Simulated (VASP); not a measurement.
# CS2 in VASP: further runs

Runs on CS2. Level: PBE+D3(BJ). Tasks: single point, molecular dynamics.

Everything below comes from runs of VASP 6.6.1. Logs are shortened: lines on timing, memory, paths and dates and some standing lists are left out, and cuts for length are marked.

**1. Starting point**

The cell holds a amorphous, 24 atoms: a = 9.583 Å, b = 9.583 Å, c = 9.583 Å, α = 90.00°, β = 90.00°, γ = 90.00°.

The cell was built by a generator and needn't be a form met in nature.

**2. Single point, PBE+D3(BJ)**

Contents of INCAR:

```
SYSTEM = CS2
ALGO = Normal
EDIFF = 1E-6
ENCUT = 520
GGA = PE
ISIF = 2
ISMEAR = -1
IVDW = 12
LASPH = .True.
LCHARG = .True.
LELF = .True.
LREAL = Auto
LVHAR = .True.
LWAVE = .False.
NBANDS = 82
NELM = 100
PREC = Accurate
SIGMA = 0.05
```

Contents of KPOINTS:

```
k-points
0
Gamma
  1 1 1
  0 0 0
```

Contents of POSCAR:

```
CS2
1.0
    9.5828400000      0.0000000000      0.0000000000
    0.0000000000      9.5828400000      0.0000000000
    0.0000000000      0.0000000000      9.5828400000
S C
16 8
Direct
    0.0545662872      0.9800434944      0.8882648568
    0.2308084034      0.7387371593      0.7592843040
    0.3865555514      0.5078765794      0.4094610783
    0.5065199878      0.5236756536      0.1063046028
    0.8561449424      0.9118591148      0.5212129181
    0.5480838666      0.8172107642      0.5603662380
    0.6928217522      0.4787516018      0.7260895517
    0.7480767706      0.2322797834      0.9395127123
    0.8926372558      0.6451219054      0.0413551724
    1.1275989164      0.4283698778      0.1063567794
    0.3252063063      0.9049196272      0.1864478589
    0.6435983487      0.9378117552      0.1519069503
    0.7572911579      0.3052539748      0.3467761123
    0.9460347872      0.5500352714      0.4584444695
    0.1509051596      0.3401288136      0.7566232975
    0.4196355151      0.1802492789      0.6601905072
    0.1403341807      0.8520334264      0.8310688689
    0.4592897304      0.5161517880      0.2642118620
    0.7013891498      0.8640757855      0.5325248048
    0.7278948621      0.3570340317      0.8320602243
    1.0100241682      0.5383685838      0.0834303818
    0.4876633649      0.9211048082      0.1674868828
    0.8554979526      0.4222547804      0.4142404548
    0.2833606739      0.2625422109      0.7035701316
```

Potentials or basis: VASP PAW PBE potentials, release 64 (S, C).

The run is started by

```sh
$ cat potpaw_PBE.64/S/POTCAR potpaw_PBE.64/C/POTCAR > POTCAR
$ mpirun -np 1 vasp_gam > vasp.out
```

OUTCAR:

```text
SYSTEM = CS2
   EDIFF = 1E-6
   ENCUT = 520
   GGA = PE
   ISIF = 2
   ISMEAR = -1
   IVDW = 12
   LASPH = .True.
   LREAL = Auto
   NELM = 100
   PREC = Accurate
 IVDW          = 12

 ion  position               nearest neighbor table
   1  0.055  0.980  0.888-  17 1.58
   2  0.231  0.739  0.759-  17 1.55
   3  0.387  0.508  0.409-  18 1.56
   4  0.507  0.524  0.106-  18 1.58
   5  0.856  0.912  0.521-  19 1.56
   6  0.548  0.817  0.560-  19 1.56
[... 8 lines left out ...]
  15  0.151  0.340  0.757-  24 1.56
  16  0.420  0.180  0.660-  24 1.58
  17  0.140  0.852  0.831-   2 1.55   1 1.58
  18  0.459  0.516  0.264-   3 1.56   4 1.58
  19  0.701  0.864  0.533-   5 1.56   6 1.56
  20  0.728  0.357  0.832-   7 1.58   8 1.59
  21  0.010  0.538  0.083-  10 1.56   9 1.57
  22  0.488  0.921  0.167-  12 1.51  11 1.58
  23  0.855  0.422  0.414-  14 1.56  13 1.60
  24  0.283  0.263  0.704-  15 1.56  16 1.58

  LATTYP: Found a simple cubic cell.
 ALAT       =     9.5828400000

  Lattice vectors:

 A1 = (   9.5828400000,   0.0000000000,   0.0000000000)
 A2 = (   0.0000000000,   9.5828400000,   0.0000000000)
 A3 = (   0.0000000000,   0.0000000000,   9.5828400000)

Analysis of symmetry for initial positions (statically):
=====================================================================
 Subroutine PRICEL returns:
 Original cell was already a primitive cell.

 Routine SETGRP: Setting up the symmetry group for a
 simple cubic supercell.

 Subroutine GETGRP returns: Found  1 space group operations
 (whereof  1 operations were pure point group operations)
 out of a pool of 48 trial point group operations.

The static configuration has the point symmetry C_1 .

Analysis of symmetry for dynamics (positions and initial velocities):
=====================================================================
 Subroutine PRICEL returns:
 Original cell was already a primitive cell.

 Routine SETGRP: Setting up the symmetry group for a
 simple cubic supercell.

 Subroutine GETGRP returns: Found  1 space group operations
 (whereof  1 operations were pure point group operations)
 out of a pool of 48 trial point group operations.

The dynamic configuration has the point symmetry C_1 .

 Subroutine INISYM returns: Found  1 space group operations
 (whereof  1 operations are pure point group operations),
 and found     1 'primitive' translations
[... 112 lines left out ...]
   LASPH  =      T    aspherical Exc in radial PAW
   ENCUT  =  520.0 eV  38.22 Ry    6.18 a.u.  17.82 17.82 17.82*2*pi/ulx,y,z
   NELM   =    100;   NELMIN=  2; NELMDL= -5     # of ELM steps
   EDIFF  = 0.1E-05   stopping-criterion for ELM
   LREAL  =      T    real-space projection
   EDIFFG = 0.1E-04   stopping-criterion for IOM
   NSW    =      0    number of steps for IOM
[... 5 lines left out ...]
   TEBEG  =    0.0;   TEEND  =   0.0 temperature during run
   PSTRESS=    0.0 pullay stress
   NELECT =     128.0000    total number of electrons
   NUPDOWN=      -1.0000    fix difference up-down
   EMIN   =  10.00;   EMAX   =-10.00  energy-range for DOS
   EFERMI =   0.00;   METHOD = LEGACY
   ISMEAR =    -1;   SIGMA  =   0.05  broadening in eV -4-tet -1-fermi 0-gaus
   EFERMI_NEDOS =   21; number of points for ismear=-14 and -15
   IALGO  =     38    algorithm
   IMIX   =      4    mixing-type and parameters
     AMIX     =   0.40;   BMIX     =  1.00
     AMIX_MAG =   1.60;   BMIX_MAG =  1.00
  volume/ion in A,a.u.               =      36.67       247.44
  Fermi-wavevector in a.u.,A,eV,Ry     =   0.860962  1.626982 10.085391  0.741255
  Thomas-Fermi vector in A             =   1.978545
   LORBIT       =      0    0 simple, 1 ext, 2 COOP (PROOUT), +10 PAW based schemes
   GGA     = PE    functional components
   LHFCALC =     F    Hartree Fock is set to
   AEXX    =    0.0000 exact exchange contribution
   IVDW    =    12    specifies the selected vdW correction
   LEPSILON=     F    determine dielectric tensor
   LRPA    =     F    only Hartree local field effects (RPA)
 non-spin polarized calculation
  energy-cutoff  :      520.00
  volume of cell :      880.00
 maximum number of plane-waves:     11852
 NGX is ok and might be reduce to    70
   NGX = 35   NGY = 35   NGZ = 35

 number of electron     128.0000006 magnetization

 Free energy of the ion-electron system (eV)
  ---------------------------------------------------
  ext. energy  EPLUGINS =         0.00000000
  ---------------------------------------------------
  free energy    TOTEN  =      -132.86811671 eV

  energy without entropy =     -132.86811671  energy(sigma->0) =     -132.86811671

 E-fermi :  -0.9261     XC(G=0):  -6.0704

 val. band max:       -2.1439609222   @ k =   0.0000   0.0000   0.0000
 cond. band min:       1.0231316750   @ k =   0.0000   0.0000   0.0000
 fundamental gap:      3.1670925973
 Fermi energy:        -0.9260771271

 k-point     1 :       0.0000    0.0000    0.0000
  band No.  band energies     occupation
      1     -17.2417      2.00000
      2     -17.1306      2.00000
      3     -17.0791      2.00000
      4     -16.9939      2.00000
      5     -16.9454      2.00000
      6     -16.9156      2.00000
[... 68 lines left out ...]
     75       1.5171      0.00000
     76       1.5499      0.00000
 [bands above 76 left out]

------------------------ aborting loop because EDIFF is reached ----------------------------------------

 Edisp (eV)   -2.60501

 E8    (eV) :    -0.8712

  FORCE on cell =-STRESS in cart. coord.  units (eV):
  Direction    XX          YY          ZZ          XY          YZ          ZX
  --------------------------------------------------------------------------------------
  -------------------------------------------------------------------------------------
  Total      -3.21181    -7.46794    -5.96330     1.15207     1.12202    -0.82735
  in kB      -5.84761   -13.59656   -10.85712     2.09753     2.04282    -1.50632
  external pressure =      -10.10 kB  Pullay stress =        0.00 kB

 VOLUME and BASIS-vectors are now :
 -----------------------------------------------------------------------------
  energy-cutoff  :      520.00
  volume of cell :      880.00
      direct lattice vectors                 reciprocal lattice vectors
     9.582840000  0.000000000  0.000000000     0.104353198  0.000000000  0.000000000
     0.000000000  9.582840000  0.000000000     0.000000000  0.104353198  0.000000000
     0.000000000  0.000000000  9.582840000     0.000000000  0.000000000  0.104353198

 POSITION                                       TOTAL-FORCE (eV/Angst)
 -----------------------------------------------------------------------------------
      0.52290      9.39160      8.51210         0.334612     -0.756001     -0.129291
      2.21180      7.07920      7.27610         0.064798     -0.429078      0.077100
      3.70430      4.86690      3.92380         0.350029     -0.036474      0.028183
      4.85390      5.01830      1.01870         0.038709     -0.023551      1.098223
      8.20430      8.73820      4.99470         0.033325      0.064743     -0.218956
      5.25220      7.83120      5.36990         0.107654      0.049957     -0.248079
[... 16 lines left out ...]
      8.19810      4.04640      3.96960        -0.978260     -0.713034     -1.201628
      2.71540      2.51590      6.74220         0.912749     -0.655295     -0.030241
 -----------------------------------------------------------------------------------
    total drift:                                0.022082     -0.012926     -0.003561

  FREE ENERGIE OF THE ION-ELECTRON SYSTEM (eV)
  ---------------------------------------------------
  free  energy   TOTEN  =      -135.4731265185 eV

  energy  without entropy=     -135.4731265184  energy(sigma->0) =     -135.47312652
```

stdout:

```text
POSCAR found type information on POSCAR S C
 POSCAR found :  2 types and      24 ions
 scaLAPACK will be used
 LDA part: xc-table for (Slater+PW92), standard interpolation
 POSCAR, INCAR and KPOINTS ok, starting setup
 FFT: planning ... GRIDC
 FFT: planning ... GRID_SOFT
 FFT: planning ... GRID
 WAVECAR not read
 entering main loop
```

It took 2.1 min on 1 thread of Intel Xeon Platinum 8259CL at 2.50GHz (Skylake/Cascade Lake), shared host; peak memory 0.73 GiB.

What came out:

- Free energy: -135.4731 eV
- Pressure: -1.0 GPa
- Largest force: 3.190 eV/Å
- Band gap on the k mesh: 3.17 eV, direct
- Dispersion energy per atom: -0.109 eV

Forces on the atoms (eV/Å):
```
S    0.335 -0.756 -0.129
S    0.065 -0.429  0.077
S    0.350 -0.036  0.028
S    0.039 -0.024  1.098
S    0.033  0.065 -0.219
S    0.108  0.050 -0.248
S    0.398 -0.961  0.876
S   -0.010  1.169 -0.956
S    0.473 -0.451  0.453
S   -0.153  0.186  0.248
S    0.729  0.041 -0.116
S    2.428  0.205 -0.244
S    1.090  1.069  0.994
S   -0.027 -0.381  0.187
S    0.013  0.083 -0.171
S   -0.954  0.560  0.167
C   -0.397  1.182 -0.012
C   -0.418  0.047 -1.163
C   -0.092 -0.017  0.473
C   -0.428 -0.197  0.136
C   -0.361  0.227 -0.647
C   -3.154 -0.265  0.398
C   -0.978 -0.713 -1.202
C    0.913 -0.655 -0.030
```

Stress tensor (GPa, compression positive):
```
-0.58  0.21 -0.15
 0.21 -1.36  0.20
-0.15  0.20 -1.09
```

PBE gaps usually lie below the measured ones, often by a third to a half.

**3. Single point, PBE+D3(BJ)**

Contents of INCAR:

```
SYSTEM = CS2
PREC = Accurate ; ENCUT = 520
EDIFF = 1E-7 ; ISMEAR = -1
SIGMA = 0.05 ; LREAL = Auto
LASPH = .True. ; NELM = 100
ALGO = Fast ; ISIF = 2
LWAVE = .False. ; LCHARG = .False.
GGA = PE ; IVDW = 12
NBANDS = 82
```

Contents of KPOINTS:

```
Automatic mesh
0
Gamma
  1 1 1
  0 0 0
```

Contents of POSCAR:

```
CS2
1.0
    9.5828400000      0.0000000000      0.0000000000
    0.0000000000      9.5828400000      0.0000000000
    0.0000000000      0.0000000000      9.5828400000
S C
16 8
Direct
    0.0521661637      0.9776642415      0.8961122173
    0.2236915153      0.7382780053      0.7545988454
    0.3904583610      0.5097758076      0.4109741997
    0.5029511084      0.5245000438      0.1061898143
    0.8580963472      0.9146766512      0.5292168084
    0.5513605570      0.8115756915      0.5650308259
    0.7031527188      0.4754853467      0.7348030438
    0.7475967458      0.2347738249      0.9401910081
    0.9006828873      0.6419704388      0.0340504485
    1.1311782311      0.4273576518      0.1008051893
    0.3292656457      0.9026447275      0.1853208443
    0.6511639556      0.9416310822      0.1440804605
    0.7657959436      0.3101168338      0.3386365629
    0.9423406840      0.5560355803      0.4524337253
    0.1514373609      0.3366329815      0.7610791790
    0.4203868582      0.1757307854      0.6739025174
    0.1434960826      0.8593277150      0.8259138210
    0.4554182267      0.5102871383      0.2647440633
    0.7052084768      0.8562910369      0.5456941783
    0.7271539544      0.3532147046      0.8337820521
    1.0187272249      0.5302185991      0.0646781121
    0.4879138126      0.9389909463      0.1552566880
    0.8505724816      0.4299873524      0.3978570027
    0.2817536346      0.2458665698      0.7242425001
```

Potentials or basis: VASP PAW PBE potentials, release 64 (S, C).

The run is started by

```sh
$ cat potpaw_PBE.64/S/POTCAR potpaw_PBE.64/C/POTCAR > POTCAR
$ mpirun -np 1 vasp_gam > vasp.out
```

OUTCAR:

```text
SYSTEM = CS2
   PREC = Accurate
   ENCUT = 520
   EDIFF = 1E-7
   ISMEAR = -1
   LREAL = Auto
   LASPH = .True.
   NELM = 100
   ISIF = 2
   GGA = PE
   IVDW = 12
 IVDW          = 12

 ion  position               nearest neighbor table
   1  0.052  0.978  0.896-  17 1.58
   2  0.224  0.738  0.755-  17 1.55
   3  0.390  0.510  0.411-  18 1.53
   4  0.503  0.525  0.106-  18 1.59
   5  0.858  0.915  0.529-  19 1.58
   6  0.551  0.812  0.565-  19 1.55
[... 8 lines left out ...]
  15  0.151  0.337  0.761-  24 1.56
  16  0.420  0.176  0.674-  24 1.57
  17  0.143  0.859  0.826-   2 1.55   1 1.58
  18  0.455  0.510  0.265-   3 1.53   4 1.59
  19  0.705  0.856  0.546-   6 1.55   5 1.58
  20  0.727  0.353  0.834-   7 1.52   8 1.54
  21  0.019  0.530  0.065-  10 1.50   9 1.59
  22  0.488  0.939  0.155-  12 1.57  11 1.59
  23  0.851  0.430  0.398-  13 1.52  14 1.58
  24  0.282  0.246  0.724-  15 1.56  16 1.57

  LATTYP: Found a simple cubic cell.
 ALAT       =     9.5828400000

  Lattice vectors:

 A1 = (   9.5828400000,   0.0000000000,   0.0000000000)
[... 203 lines left out ...]
 fundamental gap:      3.1465265905
 Fermi energy:        -0.8456393373

 k-point     1 :       0.0000    0.0000    0.0000
  band No.  band energies     occupation
      1     -17.2382      2.00000
      2     -17.1535      2.00000
      3     -17.1015      2.00000
      4     -17.0824      2.00000
      5     -17.0743      2.00000
      6     -17.0332      2.00000
[... 68 lines left out ...]
     75       1.5810      0.00000
     76       1.6190      0.00000
 [bands above 76 left out]

------------------------ aborting loop because EDIFF is reached ----------------------------------------

 Edisp (eV)   -2.60294

 E8    (eV) :    -0.8700

  FORCE on cell =-STRESS in cart. coord.  units (eV):
  Direction    XX          YY          ZZ          XY          YZ          ZX
  --------------------------------------------------------------------------------------
  -------------------------------------------------------------------------------------
  Total      -4.25186     1.25938    -0.47316    -0.84332    -2.10131     2.00220
  in kB      -7.74118     2.29291    -0.86147    -1.53540    -3.82576     3.64532
  external pressure =       -2.10 kB  Pullay stress =        0.00 kB

 VOLUME and BASIS-vectors are now :
 -----------------------------------------------------------------------------
  energy-cutoff  :      520.00
  volume of cell :      880.00
      direct lattice vectors                 reciprocal lattice vectors
     9.582840000  0.000000000  0.000000000     0.104353198  0.000000000  0.000000000
     0.000000000  9.582840000  0.000000000     0.000000000  0.104353198  0.000000000
     0.000000000  0.000000000  9.582840000     0.000000000  0.000000000  0.104353198

 POSITION                                       TOTAL-FORCE (eV/Angst)
 -----------------------------------------------------------------------------------
      0.49990      9.36880      8.58730         0.779366     -0.773437     -0.535073
      2.14360      7.07480      7.23120         0.225306     -0.177543     -0.073134
      3.74170      4.88510      3.93830        -0.232525     -0.255358      1.089845
      4.81970      5.02620      1.01760        -0.122732     -0.270457      1.398018
      8.22300      8.76520      5.07140        -0.728119     -0.379561      0.054966
      5.28360      7.77720      5.41460        -0.318191     -0.248963     -0.000373
[... 16 lines left out ...]
      8.15090      4.12050      3.81260         1.786977      2.282890      0.887152
      2.70000      2.35610      6.94030         0.333043      0.512988     -0.461602
 -----------------------------------------------------------------------------------
    total drift:                                0.012049     -0.009795      0.010616

  FREE ENERGIE OF THE ION-ELECTRON SYSTEM (eV)
  ---------------------------------------------------
  free  energy   TOTEN  =      -135.3359906538 eV

  energy  without entropy=     -135.3359906538  energy(sigma->0) =     -135.33599065
```

OSZICAR:

```text
N       E                     dE             d eps       ncg     rms          rms(c)
DAV:   1     0.110443984827E+04    0.11044E+04   -0.56492E+04   164   0.133E+03
DAV:   2     0.648593235723E+01   -0.10980E+04   -0.10649E+04   222   0.259E+02
DAV:   3    -0.136878807997E+03   -0.14336E+03   -0.14153E+03   192   0.101E+02
[... 13 lines left out ...]
RMM:  17    -0.132733050339E+03   -0.10378E-05   -0.18167E-05   201   0.992E-03    0.203E-02
RMM:  18    -0.132733048079E+03    0.22598E-05   -0.84469E-06   190   0.738E-03    0.539E-03
RMM:  19    -0.132733048563E+03   -0.48341E-06   -0.24677E-06   231   0.362E-03    0.274E-03
RMM:  20    -0.132733048425E+03    0.13782E-06   -0.23530E-07   141   0.135E-03    0.116E-03
RMM:  21    -0.132733048409E+03    0.15953E-07   -0.45370E-08   108   0.652E-04
   1 F= -.13533599E+03 E0= -.13533599E+03  d E =-.403469E-10
```

It took 2.2 min on 1 thread of Intel Xeon Platinum 8259CL at 2.50GHz (Skylake/Cascade Lake), shared host; peak memory 0.69 GiB.

Results:

| Property | Result |
| --- | --- |
| Free energy | -135.3360 eV |
| Pressure | -0.2 GPa |
| Largest force | 3.933 eV/Å |
| Band gap on the k mesh | 3.15 eV, direct |
| Dispersion energy per atom | -0.108 eV |

Forces on the atoms (eV/Å):
```
S    0.779 -0.773 -0.535
S    0.225 -0.178 -0.073
S   -0.233 -0.255  1.090
S   -0.123 -0.270  1.398
S   -0.728 -0.380  0.055
S   -0.318 -0.249  0.000
S   -0.245  1.158 -1.120
S    0.183 -0.800  0.603
S    0.702 -0.779  0.124
S    2.019 -1.903  0.647
S    1.114  0.678 -0.460
S   -0.521  0.349 -0.148
S   -1.126 -1.504 -0.613
S   -0.574 -0.833 -0.263
S    0.069 -0.344  0.028
S   -0.415 -0.162  0.301
C   -0.994  0.926  0.550
C    0.350  0.505 -2.525
C    1.073  0.768 -0.063
C    0.033 -0.337  0.496
C   -2.802  2.692 -0.604
C   -0.590 -1.106  0.687
C    1.787  2.283  0.887
C    0.333  0.513 -0.462
```

PBE gaps usually lie below the measured ones, often by a third to a half.

[end of part 1 of 2]
